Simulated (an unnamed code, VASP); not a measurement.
# Cross-check of BP (honeycomb BP, 3 layers, AB stacking) between VASP and the unnamed code

One calculation is typed for both programs; each brings its own data sets. How far apart do they land? Of the first pair: The structure shown is the start of the unnamed-code relaxation below; VASP solves that cell, so the two are compared at the walk's first step.

Calculated with the unnamed code; plane waves, with VASP 6.6.1 beside it; PBE with D3(BJ).

### Step 1. Set-up

The cell holds 6 atoms: 3 P and 3 B. Its edges and angles: a = 3.210 Å, b = 3.210 Å, c = 23.600 Å, α = 90.0°, β = 90.0°, γ = 120.0°. Vacuum lies along c.

### Step 2. The unnamed code: relaxation, PBE with D3(BJ)

The unnamed code runs on its default PAW (the set named soft_2) files.

The two programs are compared at the cell with which this relaxation starts, whose forces are those of its first step.

The input, input.yaml:

```yaml
crystal:
  lattice:
    - [3.21, 0.0, 0.0]
    - [-1.605, 2.7799415461, 0.0]
    - [0.0, 0.0, 23.6]
  atoms:
    - { symbol: P, position: [0.6666666667, 0.3333333333, 0.3601694915] }
    - { symbol: B, position: [0.3333333333, 0.6666666667, 0.3601694915] }
    - { symbol: P, position: [0.0, 0.0, 0.5] }
    - { symbol: B, position: [0.6666666667, 0.3333333333, 0.5] }
    - { symbol: P, position: [0.6666666667, 0.3333333333, 0.6398305085] }
    - { symbol: B, position: [0.3333333333, 0.6666666667, 0.6398305085] }
kpoints:
  mp_grid: { grid: [12, 12, 1] }
hamiltonian:
  xc: pbe
  dispersion: d3bj
scf:
  occupations: { method: fermi_dirac, width: 0.05 }
  convergence: { dr2_threshold: 1.0e-08 }
efield:
  axis: 3
  dipole_correction: true
  ramp_position: 0.97
  ramp_width: 0.04
relax:
  f_tol: 0.01
  cell: { fix: [c, alpha, beta] }
output:
  write_potential: true
  write_density: true
  volumetric_format: npy
```

Run with:

```console
dft run input.yaml --threads 4 --pin off --max-ram 8192MiB --backend cpu --events-out ev --progress --plain --runs-dir out
```

Numbers of over 12 decimals in the logs are rounded to 6 here.

Output:

```text
Warning: relax.cell: scf.convergence.dr2_threshold = 1e-8 eV is looser than the 6e-10 eV advised for a relaxation that steers and ends on the stress (1e-10 eV for each atom of the cell: 6). What an SCF threshold leaves in a stress goes as its square root, and in the free energy as the threshold itself, and one threshold admits the most on a small cell: [figures from the program's tests cut] Set scf.convergence.dr2_threshold to 6e-10 eV or tighter. The threshold is an SCF's pass mark: one that does not reach it within its budget of iterations ends unconverged, or closes short of it on a stop that the run arms, and scf.convergence.dr2_threshold's page says what that costs each kind of run
Engine: dft, aarch64-unknown-linux-gnu
Pseudopotentials: kind: paw
Pseudopotential: P, paw, valence charge 5, recommended cutoff 420 eV (normal), P.paw
Pseudopotential: B, paw, valence charge 3, recommended cutoff 420 eV (normal), B.paw
Functional definition: PBE
  parameter kappa = 0.804
  parameter beta = 0.066725
  exchange = pbe_x(kappa = kappa, mu = beta*pi^2/3)
  correlation = pbe_c(beta = beta)
Crystal: 6 atoms, lattice volume = 210.597 Å³
Basis set: ecut = 420 eV, 4183 PW (Γ), exchange–correlation on 48×48×320 points (8 copies of the dense FFT grid, shifted against one another)
Bands: 18, of which v1, the nominal top of the filled ones, is band 12 counted from 1 (11 counted from 0)
Symmetry: 6 space group operations
k-points: 19 of 144 (time reversal used)
Non-local potential: P, projectors of the file, l = 0: 2, l = 1: 2, l = 2: 2
Non-local potential: B, projectors of the file, l = 0: 2, l = 1: 2, l = 2: 1
PAW form: soft (Blöchl's): semilocal exchange-correlation on the pseudo side does not see the compensation charge
PAW one-centre angular grid: P, 110 points (default); XC on 64 Gauss nodes
PAW one-centre angular grid: B, 110 points (default); XC on 64 Gauss nodes
Initial density: superposition of atomic densities (neutral atoms: chi_scale 0, normalization atom), corrected by the library's trained network
Initial wavefunctions: pseudopotential atomic-orbital guess
Functional: x = pbe(κ = 0.804, μ = 0.219515), c = pbe(β = 0.066725)
SCF iter   1: F=—  HF=-2736.156626 eV  |F-HF|=—  |Δ(HF+E_count)|=         —  Δρ=2.10e-3  dr2=1.89e-2  ethr=1.77e-3  p=-0.001 e·Å  D=-4.47e-4 V/Å  ΔV_dip=0.01 eV  dr2_dipole=8.79e-7  V_vac-E_F(+/−)=4.49/4.48 eV  ⟨swp⟩=9.7  Hψ=2819  notcnv=0
efield: sawtooth ramp at fractional position 0.9700 (set: `efield.ramp_position`, or a place that a band, a saddle search or an elastic batch's reference lends), width 0.0400; the density the first Hamiltonian is built on has a dipole p = -0.001 e·Å; the dipole correction subtracts the counter field D = -4.47e-4 V/Å, which shifts the + side's vacuum level by +0.01 eV against the − side's; the planar-averaged density in the ramp window peaks in size at 5.2e-5 e/Å³
preconditioner: auto → none  [insulator: Δε(μ)=0.695 eV  Ē_g=9.801 eV  σ=0.050 eV  W_gap=1.00  n_scr=14 (ndim 8)  ℏωp=12.5 eV  f_vac=0.540  D(μ)=0.00/eV (n_scr^D=0)  ε∞_Penn≈2.6]
SCF iter   2: F=—  HF=-2736.156666 eV  |F-HF|=—  |Δ(HF+E_count)|=   3.95e-5  Δρ=1.12e-3  dr2=1.71e-2  ethr=7.89e-5  p=0.000 e·Å  D=1.67e-4 V/Å  ΔV_dip=-0.00 eV  dr2_dipole=2.82e-6  V_vac-E_F(+/−)=4.80/4.81 eV  ⟨swp⟩=3.2  Hψ=805  notcnv=0  defer=18
SCF iter   3: F=—  HF=-2736.154032 eV  |F-HF|=—  |Δ(HF+E_count)|=   2.63e-3  Δρ=5.71e-4  dr2=2.06e-3  ethr=7.14e-5  p=-0.000 e·Å  D=-4.02e-4 V/Å  ΔV_dip=0.01 eV  dr2_dipole=3.75e-6  V_vac-E_F(+/−)=4.67/4.66 eV  ⟨swp⟩=2.4  Hψ=577  notcnv=0  defer=16
SCF iter   4: F=—  HF=-2736.154009 eV  |F-HF|=—  |Δ(HF+E_count)|=   2.34e-5  Δρ=2.95e-4  dr2=1.54e-4  ethr=8.57e-6  p=0.000 e·Å  D=4.09e-4 V/Å  ΔV_dip=-0.01 eV  dr2_dipole=8.23e-6  V_vac-E_F(+/−)=4.74/4.75 eV  ⟨swp⟩=2.6  Hψ=460  notcnv=0  defer=16
SCF iter   5: F=—  HF=-2736.154262 eV  |F-HF|=—  |Δ(HF+E_count)|=   2.53e-4  Δρ=1.39e-4  dr2=6.32e-4  ethr=6.43e-7  p=-0.003 e·Å  D=-2.95e-3 V/Å  ΔV_dip=0.07 eV  dr2_dipole=3.34e-4  V_vac-E_F(+/−)=4.82/4.75 eV  ⟨swp⟩=2.8  Hψ=640  notcnv=0  defer=16
SCF iter   6: F=—  HF=-2736.154162 eV  |F-HF|=—  |Δ(HF+E_count)|=   9.94e-5  Δρ=3.64e-5  dr2=4.60e-6  ethr=6.43e-7  p=-0.000 e·Å  D=-1.65e-4 V/Å  ΔV_dip=0.00 eV  dr2_dipole=1.06e-6  V_vac-E_F(+/−)=4.79/4.78 eV  ⟨swp⟩=2.1  Hψ=443  notcnv=0  defer=16
SCF iter   7: F=—  HF=-2736.154151 eV  |F-HF|=—  |Δ(HF+E_count)|=   1.09e-5  Δρ=1.24e-5  dr2=2.59e-7  ethr=1.91e-8  p=-0.000 e·Å  D=-2.56e-5 V/Å  ΔV_dip=0.00 eV  dr2_dipole=1.93e-8  V_vac-E_F(+/−)=4.79/4.79 eV  ⟨swp⟩=2.2  Hψ=549  notcnv=0  defer=17
[...]
eigensolver tolerance schedule calibrated: the retry pair's looser diagonalisation under-reported the residual by θ = 0.21 (0.11/decade); ethr = c·dr2/N_el runs at the constant in force after the calibration composes with the one it found (an armed cap, an earlier calibration), c = 8.5e-2
preconditioner: auto → none  [insulator: Δε(μ)=0.779 eV  Ē_g=9.837 eV  σ=0.050 eV  W_gap=1.00  n_scr=14 (ndim 8)  ℏωp=12.6 eV  f_vac=0.521  D(μ)=0.00/eV (n_scr^D=0)  ε∞_Penn≈2.6]
[...]
Initial wavefunctions: pseudopotential atomic-orbital guess (no wavefunctions were taken with the density)
iter 1 solved again at ethr=1.28e-6 eV; its pass at ethr=3.10e-3 eV (dr2=3.08e-4 eV) is discarded
SCF iter   1: F=—  HF=-2736.183911 eV  |F-HF|=—  |Δ(HF+E_count)|=         —  Δρ=7.71e-6  dr2=1.61e-8  ethr=1.28e-6  p=0.000 e·Å  D=9.00e-6 V/Å  ΔV_dip=-0.00 eV  dr2_dipole=1.49e-11  V_vac-E_F(+/−)=4.73/4.74 eV  ⟨swp⟩=4.2  Hψ=3847  notcnv=0
efield: sawtooth ramp at fractional position 0.9700 (set: `efield.ramp_position`, or a place that a band, a saddle search or an elastic batch's reference lends), width 0.0400; the density the first Hamiltonian is built on has a dipole p = 0.000 e·Å; the dipole correction subtracts the counter field D = 9.00e-6 V/Å, which shifts the + side's vacuum level by -0.00 eV against the − side's; the planar-averaged density in the ramp window peaks in size at 4.1e-8 e/Å³
eigensolver tolerance schedule: the retry pair's looser diagonalisation over-reported the residual by 19172.92 of it (diagonalisation noise at an unbounded share of the residual, at the tolerance the schedule requests for it); recorded, not acted on — ethr = c·dr2/N_el stays at c = 1.0e-1
preconditioner: auto → none  [insulator: Δε(μ)=0.795 eV  Ē_g=9.836 eV  σ=0.050 eV  W_gap=1.00  n_scr=14 (ndim 8)  ℏωp=12.6 eV  f_vac=0.522  D(μ)=0.00/eV (n_scr^D=0)  ε∞_Penn≈2.6]
SCF iter   2: F=—  HF=-2736.183890 eV  |F-HF|=—  |Δ(HF+E_count)|=   2.14e-5  Δρ=3.90e-6  dr2=6.63e-9  ethr=4.17e-11  p=0.000 e·Å  D=6.46e-6 V/Å  ΔV_dip=-0.00 eV  dr2_dipole=1.43e-10  V_vac-E_F(+/−)=4.73/4.74 eV  ⟨swp⟩=11.5  Hψ=3350  notcnv=0
SCF iter   3: F=-2736.183890 eV  HF=-2736.183890 eV  |F-HF|=1.30e-9  |Δ(HF+E_count)|=   1.95e-8  Δρ=1.81e-6  dr2=6.24e-9  ethr=2.76e-11  p=0.000 e·Å  D=1.50e-5 V/Å  ΔV_dip=-0.00 eV  dr2_dipole=1.17e-9  V_vac-E_F(+/−)=4.73/4.74 eV  ⟨swp⟩=7.2  Hψ=2228  notcnv=0
SCF 4 converged in 3 iterations: F = -2736.183890 eV  dr2 = 6.24e-9
relax step   4: F+E_penalty+E_count = -2736.18389000 eV  Δ(F+E_penalty+E_count) = +3.187e-4 eV  max|allowed force component| = 4.569e-3 eV/Å  Δτ_max = 0.0000 Å  P = -0.025 GPa  Ω = 209.487 Å³  fix = [c, alpha, beta]  reactions: c +0.016 GPa  stress off target by 4.59e-2 GPa on what of the cell is left free  SCF on the basis re-selected at this cell (its energy is not comparable with the rows above)  (3 SCF iters)
basis re-selected at this cell: Δ(F+E_penalty+E_count) = +3.187e-4 eV, ΔP = -0.002 GPa vs the last step (what re-selecting the basis moved, of the pressure what is left beyond the Pulay correction that the steps carried, after the strain that the cell walked since its last selection, with what the two solves' SCF thresholds leave and, on support functions, any second-order correction that the steps lacked; it is no m [...]
SCF converged after 3 iterations
Free energy (F): -2736.183890 eV
Harris-Foulkes:  -2736.183890 eV  (|F-HF|=1.30e-9)
Internal energy: -2736.183871 eV  (E = F + TS)
E sigma→0 (E₀):  -2736.183880 eV
Entropy (-TS):   -0.000019 eV (-0.003 meV/atom)
Fermi energy:    -0.024241 eV
Dipole field:    D = -0.000030 V/Å  (p = -0.000035 e·Å, saw-weighted, corrected)
Work function:   Φ+ = 4.7354 eV   Φ− = 4.7347 eV
Levels:          The Fermi level and band energies are counted from a zero that moves with the ramp; work functions are not
--- Per-component energies (eV) ---
  E_band       = -154.925245
  E_kinetic    = 357.375230
  E_local      = -8011.763397  (includes V_loc(G=0)·N_el)
  E_nonlocal   = 138.106097
  E_hartree    = 3843.708877
  E_xc         = -279.921429
  E_vxc        = -295.028559  (∫ρ·V_xc dr)
  E_paw        = -1944.354176  (= ΣΔE_a)
  E_vpaw       = -31.036079  (= ΣTr[D̂ρ^β])
  E_aug_tail   = 0.000001  (compensation charges beyond the density's cutoff)
  E_efield     = 0.000000  (sawtooth field / dipole correction)
  E_vefield    = 0.000170  (∫n·V_field dr)
  E_ewald      = 3161.880928
  E_disp       = -1.216000  (pairwise vdW)
  E_smearing   = -0.000019  (= −TS)
  E_closure    = 0.000000  (closes the sum)
  Σ components = -2736.183890   (vs F -2736.183890, Δ=0.00e0)
--- Forces (eV/Å), atoms counted from 1 ---
  atom   1  P      0.00000000     0.00000000    -0.00438399
  atom   2  B      0.00000000     0.00000000     0.00055604
  atom   3  P     -0.00000000     0.00000000    -0.00046836
  atom   4  B      0.00000000     0.00000000    -0.00004586
  atom   5  P     -0.00000000     0.00000000     0.00457551
  atom   6  B      0.00000000     0.00000000    -0.00019337
  max |Σ_I F_I| component: 4.00e-5 eV/Å
--- Stress (GPa, compression-positive) ---
       -0.045879       0.000000      -0.000000
        0.000000      -0.045879      -0.000000
       -0.000000      -0.000000       0.016062
  P = ⅓ Tr σ = -0.0252 GPa (-0.252 kbar)
--- Band table (eV; the first three rows and the last of 19) ---
  k-point 0: bands = [... 8 lower, -2.0946, -2.0946, -1.9754, -1.9754, 3.4649, 3.9238, 4.2097, 4.2097, ... 2 higher]
  k-point 1: bands = [... 8 lower, -2.5016, -2.3163, -2.3010, -2.1741, 3.5722, 3.9334, 3.9833, 4.1421, ... 2 higher]
  k-point 2: bands = [... 8 lower, -3.0225, -2.8035, -2.7777, -2.6392, 3.4642, 3.5477, 3.7322, 4.0861, ... 2 higher]
  k-point 18: bands = [... 8 lower, -6.6403, -0.9722, -0.4670, -0.4523, 0.3430, 0.4402, 1.0799, 5.4438, ... 2 higher]
--- Relaxed structure (3 steps of the walk, 3 accepted, 1 SCFs on fresh bases) ---
  F+E_penalty+E_count = -2736.18389000 eV   max|allowed force component| = 4.569e-3 eV/Å   (the final SCF, on the basis selected at the relaxed cell)
  cell:  # Å, volume = 209.4868 Å³
    - [3.201525, -6.272390691477213e-19, 0]
    - [-1.600763, 2.772602, 0]
    - [0, 0, 23.6]
  atoms:
    - { symbol: P, position: [0.666667, 0.333333, 0.351919] }
    - { symbol: B, position: [0.333333, 0.666667, 0.350951] }
    - { symbol: P, position: [-1.953170135845815e-17, -1.8503717076816672e-17, 0.500016] }
    - { symbol: B, position: [0.666667, 0.333333, 0.500016] }
    - { symbol: P, position: [0.666667, 0.333333, 0.648066] }
    - { symbol: B, position: [0.333333, 0.666667, 0.649033] }
```

Wall time 8.6 s (4 threads of Arm Neoverse V1, shared host); peak memory 0.46 GiB.

[end of part 1 of 2]

[Lines on the potential files, build, host, timing and source positions are cut from VASP's logs without a mark.]

[Logs are printed without paths, hosts, clocks, repeated set-up lines and the standing remarks that a program may print on its own settings, such as how far it seeks lower states.]

[Hosts, paths, dates, database ids (printed as entryN), source tags and the programs' standing remarks are cut or masked in the printed files.]

[VASP runs that did not converge can be left out without a line of their own.]
